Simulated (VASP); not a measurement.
# Au2Br2F11 (a cell with a defect) in VASP: a series of runs

The runs below take Au2Br2F11 (a cell with a defect) through single point, with PBE.

Program: VASP 6.6.1. These are calculated values, not measurements. Logs are shortened: lines on timing, memory, paths and dates and some standing lists are left out, and cuts for length are marked.

### 1 The crystal as given

The cell holds a defect, 15 atoms: a = 5.352 Å, b = 5.891 Å, c = 8.729 Å, α = 91.03°, β = 103.42°, γ = 89.88°.

The cell was built by a generator and needn't be a form met in nature.

### 2 Single point, PBE

INCAR reads:

```
PREC = Accurate
ENCUT = 520
EDIFF = 1E-6
ISMEAR = -1
SIGMA = 0.05
LREAL = Auto
LASPH = T
NELM = 100
ALGO = Fast
ISIF = 2
LWAVE = F
LCHARG = F
GGA = PE
NBANDS = 70
```

KPOINTS reads:

```
regular mesh
0
Gamma
  3 3 2
```

POSCAR reads:

```
Au2Br2F11
1.0
    5.3514350000      0.0051860000     -0.1005870000
    0.0055830000      5.8911860000     -0.0523600000
   -1.8658350000     -0.0786470000      8.5267840000
F Br Au
11 2 2
Direct
    0.3311131355      0.0522551041      0.2850419049
    0.8163051084      0.8946714066      0.4241868537
    0.1831201737      0.4168938975      0.5557764889
    0.7215077225      0.4722738208      0.3665449429
    0.2801720903      0.9831313249      0.6176519103
    0.2959680856     -0.0069530839      0.9649825161
    0.6943987618      0.4986440901      0.0498713809
    0.1961676881      0.4312136615      0.9064199664
    0.8326710078      0.9534902028      0.1074849117
    0.2322406234      0.5300667210      0.2227045603
    0.7711653506      0.0480797984      0.7738667553
    0.4480090529      0.2641713182      0.6736143307
    0.5456415773      0.7454853164      0.3105186036
    0.2627949226      0.2507090232      0.0966005328
    0.7364062178      0.7510750042      0.9065133091
```

Potentials or basis: VASP PAW PBE potentials, release 64 (F, Br, Au).

The run is started by

```bash
cat potpaw_PBE.64/F/POTCAR potpaw_PBE.64/Br/POTCAR potpaw_PBE.64/Au/POTCAR > POTCAR
mpirun -np 1 vasp_std > vasp.out
```

OUTCAR:

```text
PREC = Accurate
   ENCUT = 520
   EDIFF = 1E-6
   ISMEAR = -1
   LREAL = Auto
   LASPH = T
   NELM = 100
   ISIF = 2
   GGA = PE

 ion  position               nearest neighbor table
   1  0.331  0.052  0.285-  14 2.00  13 2.13
   2  0.816  0.895  0.424-  13 1.78
   3  0.183  0.417  0.556-  12 1.80
   4  0.722  0.472  0.367-  13 1.88
   5  0.280  0.983  0.618-  12 1.89
   6  0.296  0.993  0.965-  14 1.92
   7  0.694  0.499  0.050-  15 2.01
   8  0.196  0.431  0.906-  14 1.95
   9  0.833  0.953  0.107-  15 2.07
  10  0.232  0.530  0.223-  14 1.99  13 2.10
  11  0.771  0.048  0.774-  15 2.15  12 2.17
  12  0.448  0.264  0.674-   3 1.80   5 1.89  11 2.17
  13  0.546  0.745  0.311-   2 1.78   4 1.88  10 2.10   1 2.13
  14  0.263  0.251  0.097-   6 1.92   8 1.95  10 1.99   1 2.00
  15  0.736  0.751  0.907-   7 2.01   9 2.07  11 2.15

  LATTYP: Found a triclinic cell.
 ALAT       =     8.7288928840
 B/A-ratio  =     0.6131800252
 C/A-ratio  =     0.6749333968
 COS(alpha) =     0.0020833791
 COS(beta)  =     0.0178938841
 COS(gamma) =     0.2320825984

  Lattice vectors:

 A1 = (  -1.8658350000,  -0.0786470000,   8.5267840000)
 A2 = (  -5.3514350000,  -0.0051860000,   0.1005870000)
 A3 = (  -0.0055830000,  -5.8911860000,   0.0523600000)

Analysis of symmetry for initial positions (statically):
=====================================================================
 Subroutine PRICEL returns:
 Original cell was already a primitive cell.

 Routine SETGRP: Setting up the symmetry group for a
 triclinic supercell.

 Subroutine GETGRP returns: Found  1 space group operations
 (whereof  1 operations were pure point group operations)
 out of a pool of  2 trial point group operations.

The static configuration has the point symmetry C_1 .

Analysis of symmetry for dynamics (positions and initial velocities):
=====================================================================
 Subroutine PRICEL returns:
 Original cell was already a primitive cell.

 Routine SETGRP: Setting up the symmetry group for a
 triclinic supercell.

[... 123 lines left out ...]
   POTIM  = 0.5000    time-step for ionic-motion
   TEBEG  =    0.0;   TEEND  =   0.0 temperature during run
   PSTRESS=    0.0 pullay stress
   NELECT =     113.0000    total number of electrons
   NUPDOWN=      -1.0000    fix difference up-down
   EMIN   =  10.00;   EMAX   =-10.00  energy-range for DOS
   EFERMI =   0.00;   METHOD = LEGACY
   ISMEAR =    -1;   SIGMA  =   0.05  broadening in eV -4-tet -1-fermi 0-gaus
   EFERMI_NEDOS =   21; number of points for ismear=-14 and -15
   IALGO  =     68    algorithm
   IMIX   =      4    mixing-type and parameters
     AMIX     =   0.40;   BMIX     =  1.00
     AMIX_MAG =   1.60;   BMIX_MAG =  1.00
  volume/ion in A,a.u.               =      17.85       120.43
  Fermi-wavevector in a.u.,A,eV,Ry     =   1.228070  2.320717 20.519723  1.508157
  Thomas-Fermi vector in A             =   2.363010
   LORBIT       =      0    0 simple, 1 ext, 2 COOP (PROOUT), +10 PAW based schemes
   GGA     = PE    functional components
   LHFCALC =     F    Hartree Fock is set to
   AEXX    =    0.0000 exact exchange contribution
   IVDW    =     0    specifies the selected vdW correction
   LEPSILON=     F    determine dielectric tensor
   LRPA    =     F    only Hartree local field effects (RPA)
 non-spin polarized calculation
 RMM-DIIS sequential band-by-band and
  energy-cutoff  :      520.00
  volume of cell :      267.69
 maximum number of plane-waves:      7227
   NGX = 19   NGY = 21   NGZ = 33

 number of electron     112.9999980 magnetization

 Free energy of the ion-electron system (eV)
  ---------------------------------------------------
  ext. energy  EPLUGINS =         0.00000000
  ---------------------------------------------------
  free energy    TOTEN  =       -41.42811249 eV

  energy without entropy =      -41.36112822  energy(sigma->0) =      -41.39462035

 E-fermi :  -0.9090     XC(G=0):  -8.3371

 val. band max:       -0.9126136301   @ k =   0.3333   0.3333   0.0000
 cond. band min:      -0.9024941259   @ k =   0.0000   0.0000   0.0000
 fundamental gap:      0.0101195042
 Fermi energy:        -0.9090030273

 k-point     1 :       0.0000    0.0000    0.0000
  band No.  band energies     occupation
      1     -25.0557      2.00000
      2     -24.8956      2.00000
      3     -24.0013      2.00000
      4     -23.9443      2.00000
      5     -23.8228      2.00000
      6     -23.4128      2.00000
[... 699 lines left out ...]
     67       7.3649      0.00000
     68       8.2999      0.00000
 [bands above 68 left out]

------------------------ aborting loop because EDIFF is reached ----------------------------------------

  FORCE on cell =-STRESS in cart. coord.  units (eV):
  Direction    XX          YY          ZZ          XY          YZ          ZX
  --------------------------------------------------------------------------------------
  -------------------------------------------------------------------------------------
  Total        0.7954607     -4.4722661     -0.1040405      0.5356719      2.8348882      0.2446909
  in kB        4.7609790    -26.7673369     -0.6227014      3.2060952     16.9673282      1.4645202
  external PRESSURE =      -7.5430198 kB  Pullay stress =       0.0000000 kB

 VOLUME and BASIS-vectors are now :
 -----------------------------------------------------------------------------
  energy-cutoff  :      520.00
  volume of cell :      267.69
      direct lattice vectors                 reciprocal lattice vectors
     5.351435000  0.005186000 -0.100587000     0.187637371  0.000187119  0.041060626
     0.005583000  5.891186000 -0.052360000    -0.000135638  0.169758888  0.001536095
    -1.865835000 -0.078647000  8.526784000     0.002212649  0.001044637  0.117771319

 POSITION                                       TOTAL-FORCE (eV/Angst)
 -----------------------------------------------------------------------------------
      1.24038      0.28714      2.39445         0.032806      0.266896      0.065025
      3.58194      5.24155      3.48800         0.264221      0.292823     -0.000946
     -0.05470      2.41324      4.69874         0.029423     -0.003515      0.310582
      3.17983      2.75717      3.02815        -0.533569      0.938530     -0.277882
      0.35238      5.74469      5.18693         0.395355      0.796262      0.128137
     -0.21110      5.77587      8.14643        -0.070491     -0.368450     -0.008522
      3.62576      2.93728      0.32929         0.506397      0.353179     -0.896760
     -0.63904      2.47009      7.68654        -0.502004      0.144940      0.318803
      4.26076      5.61305      0.78282         0.109747     -0.003098     -0.423980
      0.83025      3.10641      1.84784        -0.322882     -0.122497     -0.040409
      2.68320      0.22638      6.51851        -0.624690     -0.453927      0.159708
      1.14211      1.50563      5.68487         0.443925     -1.267109     -0.184972
      2.34475      4.37020      2.55381         0.330989     -1.180984      1.034375
      1.22749      1.47074      0.78413         0.134460      0.148945     -0.852502
      2.25362      4.35725      7.61624        -0.193687      0.458005      0.669342
 -----------------------------------------------------------------------------------
    total drift:                                0.000469      0.006395     -0.001171

  FREE ENERGIE OF THE ION-ELECTRON SYSTEM (eV)
  ---------------------------------------------------
  free  energy   TOTEN  =       -41.4281124892 eV

  energy  without entropy=      -41.3611282189  energy(sigma->0) =      -41.39462035
```

OSZICAR:

```text
N       E                     dE             d eps       ncg     rms          rms(c)
DAV:   1     0.893483861139E+03    0.89348E+03   -0.60928E+04  1400   0.150E+03
DAV:   2     0.911812752218E+01   -0.88437E+03   -0.85495E+03  1670   0.356E+02
DAV:   3    -0.556757456500E+02   -0.64794E+02   -0.63810E+02  1596   0.101E+02
DAV:   4    -0.564767772974E+02   -0.80103E+00   -0.79887E+00  1538   0.122E+01
DAV:   5    -0.564871125405E+02   -0.10335E-01   -0.10334E-01  1548   0.131E+00    0.393E+01
RMM:   6    -0.427876934320E+02    0.13699E+02   -0.48137E+01  1461   0.246E+01    0.320E+01
RMM:   7    -0.417235813038E+02    0.10641E+01   -0.40581E+00  1506   0.755E+00    0.195E+01
RMM:   8    -0.415127124400E+02    0.21087E+00   -0.16874E+00  1538   0.552E+00    0.688E+00
RMM:   9    -0.414939356849E+02    0.18777E-01   -0.45868E-01  1575   0.265E+00    0.373E+00
RMM:  10    -0.414406411463E+02    0.53295E-01   -0.11053E-01  1531   0.124E+00    0.120E+00
RMM:  11    -0.414286963220E+02    0.11945E-01   -0.33443E-02  1546   0.694E-01    0.479E-01
RMM:  12    -0.414280922542E+02    0.60407E-03   -0.57917E-03  1582   0.269E-01    0.207E-01
RMM:  13    -0.414280471830E+02    0.45071E-04   -0.10986E-03  1565   0.117E-01    0.954E-02
RMM:  14    -0.414281004266E+02   -0.53244E-04   -0.43876E-04  1583   0.762E-02    0.354E-02
RMM:  15    -0.414281103985E+02   -0.99719E-05   -0.10487E-04  1631   0.293E-02    0.240E-02
RMM:  16    -0.414281122431E+02   -0.18446E-05   -0.26882E-05  1519   0.193E-02    0.792E-03
RMM:  17    -0.414281124892E+02   -0.24608E-06   -0.52777E-06  1316   0.762E-03
   1 F= -.41428112E+02 E0= -.41394620E+02  d E =-.669843E-01
```

stdout:

```text
POSCAR found type information on POSCAR F BrAu
 POSCAR found :  3 types and      15 ions
 scaLAPACK will be used
 LDA part: xc-table for (Slater+PW92), standard interpolation
 POSCAR, INCAR and KPOINTS ok, starting setup
 FFT: planning ... GRIDC
 FFT: planning ... GRID_SOFT
 FFT: planning ... GRID
 WAVECAR not read
 entering main loop
```

It took 3.5 min on 1 thread of Intel Xeon 6975P-C (Granite Rapids), shared host; peak memory 0.4 GiB.

Results:

```yaml
Free_energy: -41.4281 eV
Pressure: -0.8 GPa
Largest_force: 1.604 eV/Å
Band_gap_on_the_k_mesh: none (metal or under the smearing width)
```

Forces on the atoms (eV/Å):
```
F    0.033  0.267  0.065
F    0.264  0.293 -0.001
F    0.029 -0.004  0.311
F   -0.534  0.939 -0.278
F    0.395  0.796  0.128
F   -0.070 -0.368 -0.009
F    0.506  0.353 -0.897
F   -0.502  0.145  0.319
F    0.110 -0.003 -0.424
F   -0.323 -0.122 -0.040
F   -0.625 -0.454  0.160
Br   0.444 -1.267 -0.185
Br   0.331 -1.181  1.034
Au   0.134  0.149 -0.853
Au  -0.194  0.458  0.669
```

Levels at points of the mesh, in eV from the Fermi level:
```tsv
k point	band 55	band 56	band 57	band 58	band 59	band 60
(0.00, 0.00, 0.00)	-0.88	-0.53	0.01	0.73	1.30	2.17
(0.00, 0.00, 0.50)	-0.86	-0.52	0.00	0.75	1.28	2.20
```

Caveat: the k mesh is coarse (spacing up to 0.40 Å⁻¹), so the values aren't converged; an odd number of electrons without spin polarisation forces a metal; a magnetic or distorted state may lie lower. Spin-orbit coupling is left out, which matters for the levels of Au.

(Continued in part 2 of 3.)
